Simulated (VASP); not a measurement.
Computed with PBE GGA, VASP's PBE PAW potentials (set 64) (plane waves; VASP).

The input files of a VASP run:

KPOINTS:
```
Automatic mesh
0
Gamma
6 6 6
0 0 0
```

### POSCAR
```
TlBr
1.0
  4.0457278653   0.0000000000   0.0000000000
  0.0000000000   4.0457278653   0.0000000000
  0.0000000000   0.0000000000   4.0457278653
Tl Br
1 1
Direct
  0.0000000000   0.0000000000   0.0000000000
  0.5000000000   0.5000000000   0.5000000000
```

**INCAR**
```
ALGO = Normal
EDIFF = 1E-7
EDIFFG = -0.01
ENCUT = 480
GGA = PE
IBRION = 2
ISIF = 3
ISMEAR = 0
LASPH = .True.
LCHARG = .False.
LMAXMIX = 4
LREAL = .False.
LWAVE = .False.
NELM = 100
NSW = 40
PREC = Accurate
PSTRESS = 300
SIGMA = 0.05
SYSTEM = TlBr
```

POTCAR, in this order: Tl_d Br (PBE.64 set). Program: vasp_std.

The run wrote:

OUTCAR:
```
 ion  position               nearest neighbor table
   1  0.000  0.000  0.000-
   2  0.500  0.500  0.500-
  LATTYP: Found a simple cubic cell.
 ALAT       =     4.0457278653
 Subroutine PRICEL returns:
 Original cell was already a primitive cell.
 Subroutine GETGRP returns: Found 48 space group operations
The static configuration has the point symmetry O_h .
The dynamic configuration has the point symmetry O_h .
 Subroutine INISYM returns: Found 48 space group operations
 Subroutine IBZKPT returns following result:
 Found     20 irreducible k-points:

 Following reciprocal coordinates:
            Coordinates               Weight
  0.000000  0.000000  0.000000      1.000000
  0.166667  0.000000  0.000000      6.000000
  0.333333  0.000000  0.000000      6.000000
  0.500000  0.000000  0.000000      3.000000
  0.166667  0.166667  0.000000     12.000000
  0.333333  0.166667  0.000000     24.000000
  0.500000  0.166667  0.000000     12.000000
  0.333333  0.333333  0.000000     12.000000
  0.500000  0.333333  0.000000     12.000000
  0.500000  0.500000  0.000000      3.000000
  0.166667  0.166667  0.166667      8.000000
  0.333333  0.166667  0.166667     24.000000
  0.500000  0.166667  0.166667     12.000000
  0.333333  0.333333  0.166667     24.000000
  0.500000  0.333333  0.166667     24.000000
  0.500000  0.500000  0.166667      6.000000
  0.333333  0.333333  0.333333      8.000000
  0.500000  0.333333  0.333333     12.000000
  0.500000  0.500000  0.333333      6.000000
  0.500000  0.500000  0.500000      1.000000
   k-points           NKPTS =     20   k-points in BZ     NKDIM =     20   number of bands    NBANDS=     14
   number of dos      NEDOS =    301   number of ions     NIONS =      2
   total plane-waves  NPLWV =  27000
   dimension x,y,z NGX =    30 NGY =   30 NGZ =   30
   dimension x,y,z NGXF=    60 NGYF=   60 NGZF=   60
   ions per type =               1   1
   PREC   = accura    normal or accurate (medium, high low for compatibility)
   ISTART =      0    job   : 0-new  1-cont  2-samecut
   ICHARG =      2    charge: 1-file 2-atom 10-const
   ISPIN  =      1    spin polarized calculation?
   LNONCOLLINEAR =      F non collinear calculations
   LSORBIT =      F    spin-orbit coupling
   INIWAV =      1    electr: 0-lowe 1-rand  2-diag
   ENCUT  =  480.0 eV  35.28 Ry    5.94 a.u.   7.23  7.23  7.23*2*pi/ulx,y,z
   NELM   =    100;   NELMIN=  2; NELMDL= -5     # of ELM steps
   EDIFF  = 0.1E-06   stopping-criterion for ELM
   LREAL  =      F    real-space projection
   NLSPLINE    = F    spline interpolate recip. space projectors
   LMAXMIX     =    4 max onsite mixed and CHGCAR
   VOSKOWN=      0    Vosko Wilk Nusair interpolation
   EDIFFG = -.1E-01   stopping-criterion for IOM
   NSW    =     40    number of steps for IOM
   NBLOCK =      1;   KBLOCK =     40    inner block; outer block
   IBRION =      2    ionic relax: 0-MD 1-quasi-New 2-CG
   NFREE  =      1    steps in history (QN), initial steepest desc. (CG)
   ISIF   =      3    stress and relaxation
   ISYM   =      2    0-nonsym 1-usesym 2-fastsym
   TEIN   =    0.0    initial temperature
   TEBEG  =    0.0;   TEEND  =   0.0 temperature during run
   SMASS  =  -3.00    Nose mass-parameter (am)
   PSTRESS=  300.0 pullay stress
   NELECT =      20.0000    total number of electrons
   EFERMI =   0.00;   METHOD = LEGACY
   ISMEAR =     0;   SIGMA  =   0.05  broadening in eV -4-tet -1-fermi 0-gaus
   IALGO  =     38    algorithm
   LDIAG  =      T    sub-space diagonalisation (order eigenvalues)
   IMIX   =      4    mixing-type and parameters
     AMIX     =   0.40;   BMIX     =  1.00
     AMIX_MAG =   1.60;   BMIX_MAG =  1.00
...
```

File OSZICAR:
```
...
DAV:   4    -0.401406461504E+01    0.35676E-03   -0.36845E-03   572   0.525E-01    0.171E-01
DAV:   5    -0.401404402638E+01    0.20589E-04   -0.48958E-04   578   0.245E-01    0.807E-02
DAV:   6    -0.401405154235E+01   -0.75160E-05   -0.35830E-05   572   0.475E-02    0.276E-02
DAV:   7    -0.401405088224E+01    0.66011E-06   -0.34681E-06   632   0.218E-02    0.759E-03
DAV:   8    -0.401405119161E+01   -0.30938E-06   -0.45639E-07   560   0.729E-03    0.117E-03
DAV:   9    -0.401405116024E+01    0.31373E-07   -0.30285E-08   280   0.172E-03
   5 F= 0.37298293E+01 E0= 0.37298293E+01  d E =-.312438E+01
       N       E                     dE             d eps       ncg     rms          rms(c)
DAV:   1    -0.411111358418E+01   -0.97062E-01   -0.34159E-01   572   0.563E+00    0.747E-01
DAV:   2    -0.409626808598E+01    0.14845E-01   -0.26888E-02   560   0.161E+00    0.304E-01
DAV:   3    -0.409371922272E+01    0.25489E-02   -0.89343E-03   566   0.902E-01    0.224E-01
DAV:   4    -0.409367596238E+01    0.43260E-04   -0.24628E-04   572   0.136E-01    0.463E-02
DAV:   5    -0.409366813411E+01    0.78283E-05   -0.57892E-05   578   0.821E-02    0.154E-02
DAV:   6    -0.409366747284E+01    0.66128E-06   -0.30530E-06   578   0.143E-02    0.554E-03
DAV:   7    -0.409366759018E+01   -0.11734E-06   -0.11484E-07   324   0.397E-03    0.201E-03
DAV:   8    -0.409366766117E+01   -0.70995E-07   -0.13127E-07   280   0.411E-03
   6 F= 0.37294208E+01 E0= 0.37294208E+01  d E =-.312478E+01
       N       E                     dE             d eps       ncg     rms          rms(c)
DAV:   1    -0.409281287885E+01    0.85471E-03   -0.42069E-05   566   0.621E-02    0.822E-03
DAV:   2    -0.409281095418E+01    0.19247E-05   -0.32797E-06   560   0.179E-02    0.330E-03
DAV:   3    -0.409281069223E+01    0.26195E-06   -0.10813E-06   560   0.993E-03    0.240E-03
DAV:   4    -0.409281081787E+01   -0.12564E-06   -0.28157E-08   280   0.149E-03    0.469E-04
DAV:   5    -0.409281084268E+01   -0.24814E-07   -0.76092E-09   280   0.936E-04
   7 F= 0.37294046E+01 E0= 0.37294046E+01  d E =-.162312E-04
       N       E                     dE             d eps       ncg     rms          rms(c)
DAV:   1    -0.409025677919E+01    0.25540E-02   -0.37021E-04   572   0.184E-01    0.246E-02
DAV:   2    -0.409024025227E+01    0.16527E-04   -0.29534E-05   560   0.539E-02    0.991E-03
DAV:   3    -0.409023765109E+01    0.26012E-05   -0.96628E-06   566   0.297E-02    0.719E-03
DAV:   4    -0.409023800812E+01   -0.35703E-06   -0.26886E-07   532   0.448E-03    0.148E-03
DAV:   5    -0.409023807881E+01   -0.70692E-07   -0.56982E-08   280   0.263E-03
   8 F= 0.37293586E+01 E0= 0.37293586E+01  d E =-.622268E-04
       N       E                     dE             d eps       ncg     rms          rms(c)
DAV:   1    -0.409021986378E+01    0.18144E-04   -0.28928E-08   280   0.156E-03    0.238E-04
DAV:   2    -0.409021985841E+01    0.53701E-08   -0.15489E-09   280   0.374E-04
   9 F= 0.37293582E+01 E0= 0.37293582E+01  d E =-.317557E-06
       N       E                     dE             d eps       ncg     rms          rms(c)
DAV:   1    -0.409016517716E+01    0.54687E-04   -0.15003E-07   280   0.377E-03    0.499E-04
DAV:   2    -0.409016516161E+01    0.15548E-07   -0.15350E-08   280   0.117E-03
  10 F= 0.37293573E+01 E0= 0.37293573E+01  d E =-.123442E-05
       N       E                     dE             d eps       ncg     rms          rms(c)
DAV:   1    -0.409005581989E+01    0.10936E-03   -0.56147E-07   440   0.718E-03    0.101E-03
DAV:   2    -0.409005577824E+01    0.41651E-07   -0.52326E-08   280   0.230E-03
  11 F= 0.37293555E+01 E0= 0.37293555E+01  d E =-.307761E-05
       N       E                     dE             d eps       ncg     rms          rms(c)
DAV:   1    -0.408983714745E+01    0.21867E-03   -0.22558E-06   572   0.143E-02    0.202E-03
DAV:   2    -0.408983700551E+01    0.14194E-06   -0.20685E-07   344   0.454E-03    0.971E-04
DAV:   3    -0.408983700580E+01   -0.29058E-09   -0.75035E-08   280   0.273E-03
  12 F= 0.37293518E+01 E0= 0.37293518E+01  d E =-.675513E-05
       N       E                     dE             d eps       ncg     rms          rms(c)
DAV:   1    -0.408939997791E+01    0.43703E-03   -0.10769E-05   572   0.313E-02    0.419E-03
DAV:   2    -0.408939943640E+01    0.54151E-06   -0.86787E-07   560   0.924E-03    0.173E-03
DAV:   3    -0.408939937903E+01    0.57370E-07   -0.28280E-07   440   0.513E-03
  13 F= 0.37293445E+01 E0= 0.37293445E+01  d E =-.140156E-04
       N       E                     dE             d eps       ncg     rms          rms(c)
DAV:   1    -0.408852611440E+01    0.87332E-03   -0.42920E-05   572   0.628E-02    0.839E-03
DAV:   2    -0.408852408816E+01    0.20262E-05   -0.34538E-06   560   0.185E-02    0.345E-03
DAV:   3    -0.408852381555E+01    0.27261E-06   -0.11394E-06   560   0.102E-02    0.253E-03
DAV:   4    -0.408852394870E+01   -0.13315E-06   -0.31215E-08   280   0.157E-03    0.479E-04
DAV:   5    -0.408852397326E+01   -0.24556E-07   -0.84573E-09   280   0.991E-04
  14 F= 0.37293302E+01 E0= 0.37293302E+01  d E =-.283337E-04
       N       E                     dE             d eps       ncg     rms          rms(c)
DAV:   1    -0.408678036104E+01    0.17436E-02   -0.17111E-04   572   0.125E-01    0.167E-02
DAV:   2    -0.408677265129E+01    0.77098E-05   -0.13625E-05   560   0.366E-02    0.674E-03
DAV:   3    -0.408677147918E+01    0.11721E-05   -0.44619E-06   566   0.202E-02    0.489E-03
DAV:   4    -0.408677172833E+01   -0.24915E-06   -0.12051E-07   400   0.305E-03    0.100E-03
DAV:   5    -0.408677177871E+01   -0.50379E-07   -0.30539E-08   280   0.191E-03
  15 F= 0.37293032E+01 E0= 0.37293032E+01  d E =-.553844E-04
       N       E                     dE             d eps       ncg     rms          rms(c)
DAV:   1    -0.408329713414E+01    0.34746E-02   -0.68465E-04   572   0.251E-01    0.334E-02
DAV:   2    -0.408326679422E+01    0.30340E-04   -0.54572E-05   560   0.733E-02    0.135E-02
DAV:   3    -0.408326192505E+01    0.48692E-05   -0.17855E-05   566   0.404E-02    0.978E-03
DAV:   4    -0.408326239499E+01   -0.46994E-06   -0.49952E-07   572   0.611E-03    0.202E-03
DAV:   5    -0.408326248820E+01   -0.93209E-07   -0.10358E-07   280   0.355E-03
  16 F= 0.37292548E+01 E0= 0.37292548E+01  d E =-.103775E-03
       N       E                     dE             d eps       ncg     rms          rms(c)
DAV:   1    -0.407636359576E+01    0.68988E-02   -0.27395E-03   572   0.501E-01    0.668E-02
DAV:   2    -0.407624317950E+01    0.12042E-03   -0.21846E-04   560   0.147E-01    0.270E-02
DAV:   3    -0.407622333963E+01    0.19840E-04   -0.71443E-05   566   0.809E-02    0.195E-02
DAV:   4    -0.407622416112E+01   -0.82149E-06   -0.19991E-06   572   0.122E-02    0.404E-03
DAV:   5    -0.407622433056E+01   -0.16944E-06   -0.42632E-07   512   0.710E-03    0.149E-03
DAV:   6    -0.407622436242E+01   -0.31856E-07   -0.21727E-08   280   0.125E-03
  17 F= 0.37291808E+01 E0= 0.37291808E+01  d E =-.177771E-03
       N       E                     dE             d eps       ncg     rms          rms(c)
DAV:   1    -0.406262916979E+01    0.13595E-01   -0.10955E-02   572   0.100E+00    0.134E-01
DAV:   2    -0.406214844150E+01    0.48073E-03   -0.87662E-04   560   0.295E-01    0.540E-02
DAV:   3    -0.406206818359E+01    0.80258E-04   -0.28607E-04   566   0.162E-01    0.391E-02
DAV:   4    -0.406206934480E+01   -0.11612E-05   -0.80538E-06   572   0.245E-02    0.806E-03
DAV:   5    -0.406206960996E+01   -0.26516E-06   -0.17013E-06   572   0.142E-02    0.303E-03
DAV:   6    -0.406206967185E+01   -0.61891E-07   -0.86399E-08   296   0.247E-03
  18 F= 0.37291242E+01 E0= 0.37291242E+01  d E =-.234373E-03
```

OUTCAR:
```
------------------------ aborting loop because EDIFF is reached ----------------------------------------
  FORCE on cell =-STRESS in cart. coord.  units (eV):
  Direction    XX          YY          ZZ          XY          YZ          ZX
  --------------------------------------------------------------------------------------
  Total        7.7955402      7.7955402      7.7955402     -0.0000000      0.0000000      0.0000000
  in kB      300.1673545    300.1673545    300.1673545     -0.0000000      0.0000000      0.0000000
  external PRESSURE =       0.1673545 kB  Pullay stress =     300.0000000 kB
  volume of cell :       41.61
      direct lattice vectors                 reciprocal lattice vectors
     3.465222397 -0.000000000  0.000000000     0.288581766 -0.000000000 -0.000000000
     0.000000000  3.465222397  0.000000000     0.000000000  0.288581766 -0.000000000
     0.000000000  0.000000000  3.465222397    -0.000000000 -0.000000000  0.288581766
  FREE ENERGIE OF THE ION-ELECTRON SYSTEM (eV)
  ---------------------------------------------------
  free  energy   TOTEN  =        -4.0620696719 eV

  energy  without entropy=       -4.0620696719  energy(sigma->0) =       -4.06206967
  enthalpy is  TOTEN    =         3.7291241908 eV   P V=        7.7911938627

 reached required accuracy - stopping structural energy minimisation
```
(Selected blocks of OUTCAR.)

**CONTCAR**
```
TlBr
   1.00000000000000
     3.4652223974686525   -0.0000000000000000    0.0000000000000000
     0.0000000000000000    3.4652223974686525    0.0000000000000000
     0.0000000000000000    0.0000000000000000    3.4652223974686520
  Tl              Br
     1     1
Direct
     0.0000000000000000    0.0000000000000000    1.0000000000000000
     0.5000000000000000    0.5000000000000000    0.5000000000000000
```

Energy and stress use the plane-wave basis of the starting cell.

The compound is TlBr in the CsCl type structure. This run relaxes it under an external pressure of 30 GPa. Symmetry was kept, so distortions that lower it aren't found. The k-mesh is coarse (spacing up to 0.30 per Å, 2π included), so the numbers may not be converged in it.
